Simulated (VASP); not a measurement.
# C₃H₃SF: constrained RPA: how the levels kept from screening move one pair's Coulomb integrals

C₃H₃SF, molecule in box, 8 atoms in the cell. PBE, constrained RPA for the effective Coulomb interaction; PAW potentials F_GW, C_GW, S_GW, H_GW (PBE set).

Room added around the molecule (Å): 8; Target states: HOMO and LUMO; Empty bands asked for: 424; Cutoff of the response function (eV): 80.

## Input

INCAR.step1:
```
ENCUT = 490
PREC = Accurate
ISMEAR = -1
SIGMA = 0.02
LASPH = True
EDIFF = 1E-7
GGA = PE
ALGO = Normal
NELM = 150
LWAVE = True
LCHARG = False
```

INCAR.step2, as INCAR.step1 but for:
```
- NELM = 150
+ NELM = 40
+ NELMIN = 12
+ NBANDS = 438
+ LOPTICS = True
```

INCAR.step3:
```
ENCUT = 490
PREC = Accurate
ISMEAR = -1
SIGMA = 0.02
LASPH = True
GGA = PE
ALGO = CRPA
NBANDS = 440
ENCUTGW = 80
PRECFOCK = Fast
LOCALIZED_BASIS = BLOCH
LWAVE = False
LCHARG = False
NTARGET_STATES = 14 15
```

INCAR.step4, as INCAR.step3 but for:
```
+ NCRPA_BANDS = 14 15
```

INCAR.step5 to INCAR.step6 change the same tag again: NCRPA_BANDS = 13 14 15 16, 12 13 14 15 16 17.

KPOINTS:
```
k-points
0
Gamma
  1 1 1
```

POSCAR:
```
H3C3SF
1.0
   11.2300000000      0.0000000000      0.0000000000
    0.0000000000     12.1300000000      0.0000000000
    0.0000000000      0.0000000000     10.3400000000
F C S H
1 3 1 3
Direct
    0.4997417600      0.6703503700      0.6130899400
    0.5653339300      0.6069703200      0.5287282400
    0.4949332200      0.5148516100      0.4789119900
    0.4802760500      0.4135408100      0.4499371300
    0.3562155000      0.4939447600      0.3869100600
    0.6437845000      0.5756595200      0.5796276500
    0.5935084600      0.6597155800      0.4483317200
    0.5112466600      0.3296496300      0.4481286200
```

Commands (each step's output is kept before the next begins):
```
cat potpaw_PBE.64/F_GW/POTCAR potpaw_PBE.64/C_GW/POTCAR potpaw_PBE.64/S_GW/POTCAR potpaw_PBE.64/H_GW/POTCAR > POTCAR
cp INCAR.step1 INCAR
mpirun -np 4 vasp_std > vasp.out
cp INCAR.step2 INCAR
mpirun -np 4 vasp_std > vasp.out
cp INCAR.step3 INCAR
mpirun -np 4 vasp_std > vasp.out
rm WFULL*.tmp
cp INCAR.step4 INCAR
mpirun -np 4 vasp_std > vasp.out
rm WFULL*.tmp
cp INCAR.step5 INCAR
mpirun -np 4 vasp_std > vasp.out
rm WFULL*.tmp
cp INCAR.step6 INCAR
mpirun -np 4 vasp_std > vasp.out
```

## Result

- Smallest screened Coulomb mean in the table (eV): 6.69
- Largest (eV): 6.75

The same integrals with different levels kept from screening:

| Transitions left out of the screening | Number of target states | Screened Coulomb mean (eV) | Screened exchange between states (eV) | Bare exchange between states (eV) |
|---|---|---|---|---|
| nothing | 2 | 6.69 | 0.21 | 0.64 |
| HOMO and LUMO (bands 14 to 15) | 2 | 6.70 | 0.27 | 0.64 |
| HOMO-1 to LUMO+1 (bands 13 to 16) | 2 | 6.72 | 0.27 | 0.64 |
| HOMO-2 to LUMO+2 (bands 12 to 17) | 2 | 6.75 | 0.27 | 0.64 |

Target levels:

| Band | Energy (eV) | Occupation |
|---|---|---|
| 14 | -4.25 | 1.00 |
| 15 | -1.72 | 0.00 |

VASP 6.6.1 took 330 s on 4 cores (Intel Xeon Platinum 8259CL @ 2.50GHz (Skylake/Cascade Lake)), a shared host.
